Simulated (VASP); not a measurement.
All values below come from PBE GGA, VASP's PBE PAW potentials (set 64) (plane waves; VASP).

VASP input:

**KPOINTS**
```
k-points along high-symmetry lines
15
Line-mode
Reciprocal
  0.000000   0.000000   0.000000 ! GAMMA
  0.000000   0.500000   0.000000 ! X

  0.000000   0.500000   0.000000 ! X
  0.500000   0.500000   0.000000 ! M

  0.500000   0.500000   0.000000 ! M
  0.000000   0.000000   0.000000 ! GAMMA

  0.000000   0.000000   0.000000 ! GAMMA
  0.500000   0.500000   0.500000 ! R

  0.500000   0.500000   0.500000 ! R
  0.000000   0.500000   0.000000 ! X

  0.500000   0.500000   0.500000 ! R
  0.500000   0.500000   0.000000 ! M
```

**INCAR**
```
PREC  =  Accurate
LCHARG  =  F
LMAXMIX  =  4   # l cut-off of mixed one-centre charges
LASPH  =  T
ENCUT  =  500
ICHARG  =  11
SIGMA  =  0.05
ISMEAR  =  0
LREAL  =  F
EDIFF  =  1E-6   # SCF stop (eV)
SYSTEM  =  ScF3
ALGO  =  Normal
LWAVE  =  F
GGA  =  PE
NELM  =  100
```

**POSCAR**
```
ScF3
4.0683450
  1.0000000571   0.0000000000   0.0000000000
  0.0000000000   1.0000000571   0.0000000000
  0.0000000000   0.0000000000   1.0000000571
Sc F
1 3
Direct
  0.0000000000   0.0000000000   0.0000000000
  0.5000000000   0.0000000000   0.0000000000
  0.0000000000   0.5000000000   0.0000000000
  0.0000000000   0.0000000000   0.5000000000
```

POTCAR, in this order: Sc_sv F (PBE.64 set). Program: vasp_std. Read from the step before: CHGCAR.

The resulting files:

File OSZICAR:
```
       N       E                     dE             d eps       ncg     rms          rms(c)
DAV:   1     0.415543079680E+03    0.41554E+03   -0.15715E+04  3608   0.160E+03
DAV:   2     0.459800687300E+02   -0.36956E+03   -0.35871E+03  3780   0.479E+02
DAV:   3    -0.236551016488E+02   -0.69635E+02   -0.62503E+02  5640   0.179E+02
DAV:   4    -0.272542119716E+02   -0.35991E+01   -0.35756E+01  4912   0.422E+01
DAV:   5    -0.273386102704E+02   -0.84398E-01   -0.84266E-01  4412   0.648E+00
DAV:   6    -0.273416553091E+02   -0.30450E-02   -0.30444E-02  5016   0.113E+00
DAV:   7    -0.273417334155E+02   -0.78106E-04   -0.78106E-04  4704   0.159E-01
DAV:   8    -0.273417358368E+02   -0.24213E-05   -0.24213E-05  4088   0.246E-02
DAV:   9    -0.273417359350E+02   -0.98205E-07   -0.98210E-07  2672   0.413E-03
   1 F= -.27341736E+02 E0= -.27341736E+02  d E =-.502332E-15
```

OUTCAR:
```
 val. band max:       -3.6809436379   @ k =   0.5000   0.5000   0.5000

 cond. band min:       2.4194799777   @ k =   0.0000   0.0000   0.0000



 k-point     1 :       0.0000    0.0000    0.0000
  band No.  band energies     occupation
      1     -49.9137      2.00000
      2     -28.5457      2.00000
      3     -28.5457      2.00000
      4     -28.5457      2.00000
      5     -23.6642      2.00000
      6     -23.4075      2.00000
      7     -23.4075      2.00000
      8      -5.3904      2.00000
      9      -5.3904      2.00000
     10      -5.3904      2.00000
     11      -4.2159      2.00000
     12      -4.2159      2.00000
     13      -4.2159      2.00000
     14      -4.1904      2.00000
     15      -4.1904      2.00000
     16      -4.1904      2.00000
     17       2.4195      0.00000
     18       2.4195      0.00000
     19       2.4195      0.00000
     20       3.8929      0.00000

 k-point     2 :       0.0000    0.0357    0.0000
  band No.  band energies     occupation
      1     -49.9136      2.00000
      2     -28.5505      2.00000
      3     -28.5457      2.00000
      4     -28.5457      2.00000
      5     -23.6604      2.00000
      6     -23.4074      2.00000
      7     -23.4018      2.00000
      8      -5.4027      2.00000
      9      -5.3889      2.00000
     10      -5.3889      2.00000
     11      -4.2198      2.00000
     12      -4.2198      2.00000
     13      -4.2173      2.00000
     14      -4.2052      2.00000
     15      -4.1926      2.00000
     16      -4.1926      2.00000
     17       2.4199      0.00000
     18       2.4296      0.00000
     19       2.4296      0.00000
     20       3.8934      0.00000

 k-point     3 :       0.0000    0.0714    0.0000
  band No.  band energies     occupation
      1     -49.9135      2.00000
      2     -28.5645      2.00000
      3     -28.5456      2.00000
      4     -28.5456      2.00000
      5     -23.6501      2.00000
      6     -23.4072      2.00000
...
```

The density is held fixed in this step, so its total energy and stress have no physical meaning.

The structure comes from a measured ScF3 entry (Pm-3m) of the Crystallography Open Database, whose conditions weren't checked. It was relaxed first.
